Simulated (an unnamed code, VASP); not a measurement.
# Cross-check of HfTeSe between VASP and the unnamed code, part 2 of 2

Aim: how closely do two programs agree when they are given the same cell, functional and k mesh? The cell is taken from a series of runs on this material, whose earlier steps may have relaxed, scaled, displaced or heated it; both programs get it as it stands.

VASP 6.6.1 and the unnamed code.

So far: Set-up; the unnamed code: zone-centre phonons, PBEsol.

### Step 3. VASP: zone-centre phonons, PBEsol

Level of this step: PBEsol; plane waves and PAW (Hf_pv, Se, Te) (VASP).

The same cell, functional, mesh and smearing now go to VASP, with its own data sets.

Lines of VASP's logs that name or quote its potential files are left out.

The input, INCAR:

```
SYSTEM = HfTeSe
PREC = Accurate
ENCUT = 500
EDIFF = 1E-08
NELM = 120
ISMEAR = 1
SIGMA = 0.2
LREAL = .FALSE.
ALGO = Normal
GGA = PS
NBANDS = 17
LASPH = .TRUE.
LORBIT = 11
LWAVE = .FALSE.
LCHARG = .FALSE.
ISIF = 2
IBRION = 8
GGA_COMPAT = .FALSE.
NELMDL = -8
KPAR = 2
```

The input, POSCAR:

```
HfTeSe
1.0
    3.7926951833      0.0000000000      0.0000000000
   -1.8963475917      3.1860332662      0.0000000000
    0.0000000000      0.0000000000     30.0000000000
Hf Se Te
1 1 1
Direct
    0.9994719136      0.9989438272      0.3364611269
    0.3366240566      0.6732481132      0.3868121169
    0.6639040298      0.3278080596      0.2733934229
```

The input, KPOINTS:

```
Automatic mesh
0
Gamma
12 12 1
0 0 0
```

The projector-augmented-wave data sets are Hf_pv, Se and Te (PBE family, release 64).

The run is started by

```sh
> mpirun -np 2 vasp_std
```

Numbers of over 12 decimals in the logs are rounded to 6 here.

The log of the run:

```text
[banner, memory and clock lines left out]
running    2 mpi-ranks, on    1 nodes
 distrk:  each k-point on    1 cores,    2 groups
 distr:  one band on    1 cores,    1 groups

 POSCAR found type information on POSCAR HfSeTe
 POSCAR found :  3 types and       3 ions
|                                                                             |
|               ----> ADVICE to this user running VASP <----                  |
|                                                                             |
|     You enforced a specific xc type in the INCAR file but a different       |
|     [... a line on the potential file left out ...]
|     I HOPE YOU KNOW WHAT YOU ARE DOING!                                     |
|                                                                             |

 LDA part: xc-table for (Slater+PW92), standard interpolation
 POSCAR, INCAR and KPOINTS ok, starting setup
 FFT: planning ... GRIDC
 FFT: planning ... GRID_SOFT
 FFT: planning ... GRID
 WAVECAR not read
 entering main loop
       N       E                     dE             d eps       ncg     rms          rms(c)
DAV:   1     0.102676900276E+03    0.10268E+03   -0.86994E+03  1814   0.871E+02
DAV:   2    -0.105949275825E+02   -0.11327E+03   -0.11085E+03  2001   0.158E+02
DAV:   3    -0.218111895814E+02   -0.11216E+02   -0.11175E+02  2142   0.494E+01
DAV:   4    -0.220165787880E+02   -0.20539E+00   -0.20511E+00  2331   0.783E+00
DAV:   5    -0.220185514605E+02   -0.19727E-02   -0.19718E-02  2251   0.682E-01
DAV:   6    -0.220185891816E+02   -0.37721E-04   -0.37719E-04  2339   0.753E-02
DAV:   7    -0.220185897368E+02   -0.55520E-06   -0.55496E-06  2235   0.896E-03
DAV:   8    -0.220185897520E+02   -0.15160E-07   -0.15154E-07  2347   0.119E-03    0.477E+01
DAV:   9    -0.211285311488E+02    0.89006E+00   -0.28201E+00  1612   0.750E+00    0.331E+01
DAV:  10    -0.210824848656E+02    0.46046E-01   -0.19724E+00  1938   0.696E+00    0.880E+00
DAV:  11    -0.209895674527E+02    0.92917E-01   -0.55926E-01  1877   0.355E+00    0.130E+00
DAV:  12    -0.209874034599E+02    0.21640E-02   -0.40725E-02  1880   0.102E+00    0.990E-01
DAV:  13    -0.209864119049E+02    0.99155E-03   -0.55226E-03  1958   0.386E-01    0.152E-01
DAV:  14    -0.209863403638E+02    0.71541E-04   -0.43381E-04  2066   0.106E-01    0.645E-02
[...]
DAV:  24    -0.209871252347E+02   -0.68969E-05   -0.16013E-07  1844   0.973E-04    0.342E-04
DAV:  25    -0.209871289435E+02   -0.37088E-05   -0.83617E-08  1805   0.643E-04    0.135E-04
DAV:  26    -0.209871309031E+02   -0.19596E-05   -0.31010E-08  1738   0.429E-04    0.733E-05
DAV:  27    -0.209871313312E+02   -0.42811E-06   -0.29396E-09  1756   0.160E-04    0.152E-04
DAV:  28    -0.209871315282E+02   -0.19696E-06   -0.88291E-10  1463   0.110E-04    0.289E-05
DAV:  29    -0.209871315495E+02   -0.21324E-07    0.70566E-10  1595   0.301E-05    0.147E-05
DAV:  30    -0.209871315717E+02   -0.22169E-07    0.68651E-10  1341   0.260E-05    0.568E-06
DAV:  31    -0.209871315778E+02   -0.61623E-08    0.72600E-10  1304   0.142E-05
   1 F= -.20987132E+02 E0= -.20986698E+02  d E =-.129971E-02
 Linear response reoptimize wavefunctions to high precision
DAV:   1    -0.209871315785E+02   -0.62801E-09    0.75606E-10  1386   0.487E-06
DAV:   2    -0.209871315785E+02    0.63665E-11    0.75623E-10   944   0.197E-06
 Linear response DOF=           9
 Linear response progress:
  Degree of freedom:   1/  9
       N       E                     dE             d eps       ncg     rms          rms(c)
RMM:   1    -0.215457901380E+00   -0.21546E+00    0.44719E+00  2713   0.130E+01
RMM:   2    -0.222674067984E+00   -0.72162E-02   -0.40395E-02  3836   0.127E+00    0.509E-01
RMM:   3    -0.222322880583E+00    0.35119E-03   -0.20513E-03  5489   0.213E-01    0.181E-01
RMM:   4    -0.222005917928E+00    0.31696E-03   -0.18970E-04  5437   0.683E-02    0.136E-01
RMM:   5    -0.221666228764E+00    0.33969E-03   -0.38350E-05  5296   0.402E-02    0.128E-02
RMM:   6    -0.221634887600E+00    0.31341E-04   -0.23007E-06  5890   0.113E-02    0.421E-03
[...]
RMM:   7    -0.270999455324E+00   -0.12836E-04   -0.31461E-06  3294   0.667E-03    0.631E-03
RMM:   8    -0.271009322324E+00   -0.98670E-05    0.32632E-07  3292   0.376E-03    0.330E-03
RMM:   9    -0.271005303282E+00    0.40190E-05    0.45850E-06  3244   0.198E-03    0.982E-04
RMM:  10    -0.271004936747E+00    0.36654E-06    0.32887E-06  3178   0.116E-03    0.611E-04
RMM:  11    -0.271004847806E+00    0.88941E-07    0.22747E-06  3066   0.763E-04    0.317E-04
RMM:  12    -0.271004709480E+00    0.13833E-06    0.29560E-06  3255   0.475E-04    0.273E-04
RMM:  13    -0.271004517075E+00    0.19240E-06    0.18486E-06  3009   0.467E-04    0.118E-04
RMM:  14    -0.271004673299E+00   -0.15622E-06    0.10672E-06  3282   0.243E-04    0.910E-05
RMM:  15    -0.271004710381E+00   -0.37082E-07    0.64376E-07  3161   0.173E-04    0.387E-05
RMM:  16    -0.271004654007E+00    0.56374E-07    0.39131E-07  3343   0.112E-04    0.303E-05
RMM:  17    -0.271004628549E+00    0.25457E-07    0.25212E-07  3122   0.116E-04    0.124E-05
RMM:  18    -0.271004619507E+00    0.90428E-08    0.69425E-08  3266   0.686E-05    0.123E-05
 first order change of Fermi-energy   0.14654E+01
 force on displaced ion       1 direction 3 :   0.000  -0.571 -15.670
 Linear response progress:
[...]
RMM:   8    -0.796820083616E-01    0.25890E-05   -0.50605E-08  2836   0.946E-04    0.154E-03
RMM:   9    -0.796811875090E-01    0.82085E-06   -0.14423E-08  2777   0.326E-04    0.716E-04
RMM:  10    -0.796820717113E-01   -0.88420E-06   -0.14286E-08  2616   0.204E-04    0.223E-04
RMM:  11    -0.796819334567E-01    0.13825E-06    0.82553E-09  2797   0.895E-05    0.437E-05
RMM:  12    -0.796818724562E-01    0.61001E-07   -0.71033E-09  2737   0.484E-05    0.438E-05
RMM:  13    -0.796818006673E-01    0.71789E-07   -0.13372E-08  2726   0.492E-05    0.382E-05
RMM:  14    -0.796818205773E-01   -0.19910E-07   -0.28796E-08  2679   0.300E-05    0.138E-05
RMM:  15    -0.796818237320E-01   -0.31547E-08   -0.38643E-08  2695   0.327E-05    0.103E-05
 first order change of Fermi-energy  -0.36155E-01
 force on displaced ion       2 direction 2 :   0.000  -4.724  -0.260
 Linear response progress:
  Degree of freedom:   6/  9
       N       E                     dE             d eps       ncg     rms          rms(c)
RMM:   1    -0.117631945967E+00   -0.11763E+00    0.95255E-02  3603   0.140E+00
RMM:   2    -0.117485484914E+00    0.14646E-03   -0.22599E-03  2638   0.219E-01    0.433E-01
RMM:   3    -0.117351848194E+00    0.13364E-03   -0.46602E-04  2654   0.946E-02    0.269E-01
RMM:   4    -0.117461490875E+00   -0.10964E-03   -0.13781E-04  2670   0.485E-02    0.199E-02
RMM:   5    -0.117428464265E+00    0.33027E-04   -0.79413E-06  2611   0.119E-02    0.127E-02
RMM:   6    -0.117405770310E+00    0.22694E-04   -0.14294E-06  2593   0.497E-03    0.683E-03
RMM:   7    -0.117397501772E+00    0.82685E-05   -0.37960E-07  2728   0.258E-03    0.131E-03
RMM:   8    -0.117404602214E+00   -0.71004E-05   -0.90986E-08  2570   0.121E-03    0.121E-03
RMM:   9    -0.117405431508E+00   -0.82929E-06   -0.36882E-08  2670   0.621E-04    0.441E-04
RMM:  10    -0.117403789388E+00    0.16421E-05   -0.81431E-09  2509   0.308E-04    0.188E-04
RMM:  11    -0.117403799181E+00   -0.97932E-08   -0.86663E-09  2780   0.222E-04    0.164E-04
 first order change of Fermi-energy  -0.85970E+00
 force on displaced ion       2 direction 3 :   0.000  -0.248  -9.025
 Linear response progress:
  Degree of freedom:   7/  9
       N       E                     dE             d eps       ncg     rms          rms(c)
RMM:   1    -0.410201351775E-01   -0.41020E-01    0.33356E-02  6179   0.907E-01
RMM:   2    -0.419161476916E-01   -0.89601E-03   -0.16828E-03  4687   0.199E-01    0.245E-01
RMM:   3    -0.420064451124E-01   -0.90297E-04   -0.19437E-04  4450   0.698E-02    0.153E-01
RMM:   4    -0.421987966313E-01   -0.19235E-03   -0.71952E-05  4364   0.450E-02    0.989E-03
RMM:   5    -0.421737231769E-01    0.25073E-04   -0.45029E-06  4624   0.113E-02    0.623E-03
RMM:   6    -0.421597072780E-01    0.14016E-04   -0.79793E-07  4586   0.479E-03    0.207E-03
RMM:   7    -0.421611806384E-01   -0.14734E-05   -0.69155E-08  4778   0.143E-03    0.153E-03
RMM:   8    -0.421595500497E-01    0.16306E-05   -0.11710E-08  4642   0.542E-04    0.585E-04
RMM:   9    -0.421597538610E-01   -0.20381E-06   -0.76195E-09  4942   0.202E-04    0.281E-04
RMM:  10    -0.421597563110E-01   -0.24500E-08    0.17216E-08  4938   0.831E-05    0.937E-05
 first order change of Fermi-energy  -0.50335E-03
 force on displaced ion       3 direction 1 :  -2.850  -0.001  -0.000
 Linear response progress:
  Degree of freedom:   8/  9
       N       E                     dE             d eps       ncg     rms          rms(c)
RMM:   1    -0.403333744333E-01   -0.40333E-01    0.31016E-02  3562   0.901E-01
RMM:   2    -0.412309078454E-01   -0.89753E-03   -0.16330E-03  2727   0.196E-01    0.243E-01
RMM:   3    -0.413197053994E-01   -0.88798E-04   -0.17439E-04  2579   0.667E-02    0.150E-01
RMM:   4    -0.415035721246E-01   -0.18387E-03   -0.69948E-05  2524   0.437E-02    0.949E-03
RMM:   5    -0.414802115572E-01    0.23361E-04   -0.44487E-06  2693   0.113E-02    0.582E-03
RMM:   6    -0.414672717037E-01    0.12940E-04   -0.69485E-07  2667   0.448E-03    0.257E-03
RMM:   7    -0.414670534896E-01    0.21821E-06   -0.62985E-08  2785   0.118E-03    0.167E-03
RMM:   8    -0.414663807095E-01    0.67278E-06   -0.13091E-08  2712   0.568E-04    0.545E-04
RMM:   9    -0.414661146732E-01    0.26604E-06   -0.21935E-08  2775   0.197E-04    0.192E-04
RMM:  10    -0.414664131804E-01   -0.29851E-06   -0.18559E-08  2699   0.109E-04    0.116E-04
RMM:  11    -0.414663654587E-01    0.47722E-07    0.34649E-09  2769   0.487E-05    0.317E-05
RMM:  12    -0.414663658045E-01   -0.34584E-09   -0.50423E-09  2814   0.274E-05    0.129E-05
 first order change of Fermi-energy   0.75914E-01
 force on displaced ion       3 direction 2 :   0.000  -2.757  -0.247
 Linear response progress:
  Degree of freedom:   9/  9
       N       E                     dE             d eps       ncg     rms          rms(c)
RMM:   1    -0.809812362088E-01   -0.80981E-01    0.61043E-02  3521   0.987E-01
RMM:   2    -0.813136992200E-01   -0.33246E-03   -0.25322E-03  2768   0.244E-01    0.522E-01
RMM:   3    -0.812296567793E-01    0.84042E-04   -0.30710E-04  2513   0.880E-02    0.303E-01
RMM:   4    -0.812985813529E-01   -0.68925E-04   -0.98027E-05  2492   0.447E-02    0.568E-02
RMM:   5    -0.812845016853E-01    0.14080E-04   -0.16718E-05  2484   0.194E-02    0.135E-02
RMM:   6    -0.812755923000E-01    0.89094E-05   -0.14014E-06  2672   0.621E-03    0.808E-03
RMM:   7    -0.812696755707E-01    0.59167E-05   -0.46830E-07  2742   0.297E-03    0.275E-03
RMM:   8    -0.812738156836E-01   -0.41401E-05   -0.62851E-08  2611   0.129E-03    0.234E-03
RMM:   9    -0.812748726776E-01   -0.10570E-05   -0.17116E-08  2823   0.451E-04    0.146E-03
RMM:  10    -0.812755846605E-01   -0.71198E-06   -0.25018E-08  2644   0.339E-04    0.427E-04
RMM:  11    -0.812768623210E-01   -0.12777E-05   -0.25754E-08  2586   0.237E-04    0.169E-04
RMM:  12    -0.812775626265E-01   -0.70031E-06   -0.25277E-08  2785   0.223E-04    0.220E-04
RMM:  13    -0.812782987825E-01   -0.73616E-06   -0.32545E-08  2841   0.245E-04    0.442E-05
RMM:  14    -0.812784454221E-01   -0.14664E-06   -0.27728E-09  2897   0.855E-05    0.400E-05
RMM:  15    -0.812784801022E-01   -0.34680E-07   -0.55613E-10  2876   0.678E-05    0.199E-05
RMM:  16    -0.812784467510E-01    0.33351E-07    0.39078E-09  2915   0.498E-05    0.371E-05
RMM:  17    -0.812784423024E-01    0.44487E-08   -0.28242E-08  2797   0.334E-05    0.125E-05
 first order change of Fermi-energy  -0.61614E+00
 force on displaced ion       3 direction 3 :   0.000  -0.258  -9.102
 Linear response finished
```

From OUTCAR (step 3):

```text
ion  position               nearest neighbor table
   1  0.999  0.999  0.336-   2 2.63   2 2.64   2 2.64   3 2.86   3 2.88   3 2.88
   2  0.337  0.673  0.387-   1 2.63   1 2.64   1 2.64
   3  0.664  0.328  0.273-   1 2.86   1 2.88   1 2.88

  LATTYP: Found a base centered orthorhombic cell.
 ALAT       =     3.7926951833
 B/A-ratio  =     1.6800892833
 C/A-ratio  =     7.9099422838

 Subroutine GETGRP returns: Found  2 space group operations
 (whereof  2 operations were pure point group operations)

The static configuration has the point symmetry C_1h.

 Found     43 irreducible k-points:

   k-points           NKPTS =     43   k-points in BZ     NKDIM =     43   number of bands    NBANDS=     17

   dimension x,y,z NGX =    28 NGY =   28 NGZ =  224
   dimension x,y,z NGXF=    56 NGYF=   56 NGZF=  448

   ENCUT  =  500.0 eV  36.75 Ry    6.06 a.u.   6.91  6.76 54.70*2*pi/ulx,y,z

   NELECT =      22.0000    total number of electrons

 k-points in reciprocal lattice and weights: Automatic mesh
   0.00000000  0.00000000  0.00000000       0.007
   0.08333333  0.00000000  0.00000000       0.028
   0.16666667  0.00000000  0.00000000       0.028
   0.25000000  0.00000000  0.00000000       0.028
   0.33333333  0.00000000  0.00000000       0.028
   0.41666667  0.00000000  0.00000000       0.028
   0.50000000  0.00000000  0.00000000       0.014
   0.00000000  0.08333333  0.00000000       0.014
   0.08333333  0.08333333  0.00000000       0.028
[...]
0.16666667  0.41666667  0.00000000       0.014
   0.00000000  0.50000000  0.00000000       0.007

 average (electrostatic) potential at core
       1 -45.5066       2 -60.7692       3 -96.4166

  Total        0.1305139      1.1412246     -0.0603122     -0.0000000     -0.0015479      0.0000000
  in kB        0.5768298      5.0438505     -0.2665606     -0.0000000     -0.0068413      0.0000000
  external PRESSURE =       1.7847066 kB  Pullay stress =       0.0000000 kB

  energy-cutoff  :      500.00
  volume of cell :      362.51
      direct lattice vectors                 reciprocal lattice vectors
     3.792695183  0.000000000  0.000000000     0.263664743  0.156934959  0.000000000
    -1.896347592  3.186033266  0.000000000     0.000000000  0.313869918  0.000000000
     0.000000000  0.000000000 30.000000000     0.000000000  0.000000000  0.033333333

 POSITION                                       TOTAL-FORCE (eV/Angst)
 -----------------------------------------------------------------------------------
      1.89635      3.18267     10.09383         0.000000     -0.000846      0.017404
     -0.00000      2.14499     11.60436         0.000000     -0.000121     -0.025218
      1.89635      1.04441      8.20180        -0.000000      0.000968      0.007814
 -----------------------------------------------------------------------------------
    total drift:                               -0.000000      0.000257     -0.000270

 Eigenvectors and eigenvalues of the dynamical matrix
 ----------------------------------------------------

   1 f  =    6.535722 THz    41.065151 2PiTHz  218.008212 cm-1    27.029561 meV
             X         Y         Z           dx          dy          dz
      1.896348  3.182668 10.093834     0.000000   -0.036240   -0.677043
     -0.000000  2.144991 11.604364    -0.000000    0.041945    0.685572
      1.896348  1.044407  8.201803    -0.000000    0.010115    0.261590

   2 f  =    4.920781 THz    30.918180 2PiTHz  164.139592 cm-1    20.350707 meV
             X         Y         Z           dx          dy          dz
      1.896348  3.182668 10.093834     0.000000    0.008458    0.276930
     -0.000000  2.144991 11.604364    -0.000000    0.027046    0.568022
      1.896348  1.044407  8.201803     0.000000   -0.030881   -0.773889

   3 f  =    4.373946 THz    27.482311 2PiTHz  145.899124 cm-1    18.089178 meV
             X         Y         Z           dx          dy          dz
      1.896348  3.182668 10.093834     0.453407   -0.000000    0.000000
     -0.000000  2.144991 11.604364    -0.877812    0.000000   -0.000000
      1.896348  1.044407  8.201803     0.154492   -0.000000    0.000000

   4 f  =    4.303997 THz    27.042809 2PiTHz  143.565877 cm-1    17.799892 meV
             X         Y         Z           dx          dy          dz
      1.896348  3.182668 10.093834    -0.000000   -0.426125    0.027131
     -0.000000  2.144991 11.604364     0.000000    0.882590   -0.049621
      1.896348  1.044407  8.201803    -0.000000   -0.190275    0.007067

   5 f  =    2.786811 THz    17.510050 2PiTHz   92.958009 cm-1    11.525319 meV
             X         Y         Z           dx          dy          dz
      1.896348  3.182668 10.093834     0.575737   -0.000000    0.000000
     -0.000000  2.144991 11.604364     0.156127   -0.000000    0.000000
      1.896348  1.044407  8.201803    -0.802590    0.000000   -0.000000

   6 f  =    2.694641 THz    16.930931 2PiTHz   89.883559 cm-1    11.144136 meV
             X         Y         Z           dx          dy          dz
      1.896348  3.182668 10.093834     0.000000    0.594748   -0.025841
     -0.000000  2.144991 11.604364     0.000000    0.116339   -0.001622
      1.896348  1.044407  8.201803    -0.000000   -0.794391    0.031827

   7 f/i=    0.000694 THz     0.004362 2PiTHz    0.023157 cm-1     0.002871 meV
             X         Y         Z           dx          dy          dz
      1.896348  3.182668 10.093834    -0.000000   -0.436655    0.522219
     -0.000000  2.144991 11.604364    -0.000000   -0.290536    0.347353
      1.896348  1.044407  8.201803    -0.000000   -0.369469    0.441641

   8 f/i=    0.001942 THz     0.012204 2PiTHz    0.064790 cm-1     0.008033 meV
             X         Y         Z           dx          dy          dz
      1.896348  3.182668 10.093834     0.680403   -0.000000    0.000000
     -0.000000  2.144991 11.604364     0.452847   -0.000000    0.000000
      1.896348  1.044407  8.201803     0.576178   -0.000000    0.000000

   9 f/i=    0.002131 THz     0.013392 2PiTHz    0.071095 cm-1     0.008815 meV
             X         Y         Z           dx          dy          dz
      1.896348  3.182668 10.093834    -0.000000    0.522149    0.436813
     -0.000000  2.144991 11.604364    -0.000000    0.347273    0.290213
      1.896348  1.044407  8.201803    -0.000000    0.441787    0.369536

 ELASTIC MODULI CONTR FROM IONIC RELAXATION (kBar)
 Direction    XX          YY          ZZ          XY          YZ          ZX
 --------------------------------------------------------------------------------
 XX         -96.5967    -52.2571   -142.0715      0.0000     46.5240     -0.0000
 YY         -52.2571    -93.6141   -135.8584      0.0000    -56.2585      0.0000
 ZZ        -142.0715   -135.8584   -266.4057      0.0000     -5.6467      0.0000
 XY           0.0000      0.0000      0.0000    -22.0750      0.0000     51.2530
 YZ          46.5240    -56.2585     -5.6467      0.0000   -134.8528      0.0000
 ZX          -0.0000      0.0000      0.0000     51.2530      0.0000   -121.3331
 --------------------------------------------------------------------------------
```

### Step 4. Differences

Known differences besides the potentials themselves: the unnamed code cuts the interaction across the vacuum, VASP repeats the sheet without a dipole correction; the data sets hold 58 valence electrons in the unnamed code (on its PAW soft_1 files) and 22 in VASP; the cutoff is 420 eV in the unnamed code and 500 eV in VASP; the unnamed code makes its cores anew for this functional, VASP keeps those of its PBE data sets. Total energies have different zeros and are not compared.

The two programs side by side:

| quantity | unnamed code | VASP | difference |
| --- | --- | --- | --- |
| optical mode 1 (cm⁻¹) | 90.2 | 89.9 | +0.32 % |
| optical mode 2 (cm⁻¹) | 93.1 | 93.0 | +0.13 % |
| optical mode 3 (cm⁻¹) | 143.7 | 143.6 | +0.11 % |
| optical mode 4 (cm⁻¹) | 146.0 | 145.9 | +0.08 % |
| optical mode 5 (cm⁻¹) | 163.9 | 164.1 | -0.15 % |
| optical mode 6 (cm⁻¹) | 217.9 | 218.0 | -0.04 % |

Modes are paired by rising frequency, not by their patterns, so a pair may set unlike modes beside each other; they are those without the splitting of longitudinal modes. Where the cell holds vacuum, a pressure given here is an average over it and none of the material.

### Step 5. Summary of results

```yaml
r_m_s_difference_of_the_optical_zone_centre_modes_each_program_s_sorted_by_frequency_zone_centre_phonons_pbesol: 0.18 cm⁻¹
```

**Reading.** The r.m.s. difference of the optical zone-centre modes, each program's sorted by frequency is 0.18 cm⁻¹ (zone-centre phonons, PBEsol). The data sets hold unlike numbers of valence electrons (58 in the unnamed code and 22 in VASP), so part of the differences may come from the potentials. How closely two codes agree says nothing of how well the functional describes the real material.

[Lines on the potential files, build, host, timing and source positions are cut from VASP's logs without a mark.]

[Logs are printed without paths, hosts, clocks, repeated set-up lines and the standing remarks that a program may print on its own settings, such as how far it seeks lower states.]

[Hosts, paths, dates, database ids (printed as entryN), source tags and the programs' standing remarks are cut or masked in the printed files.]

[VASP runs that did not converge can be left out without a line of their own.]
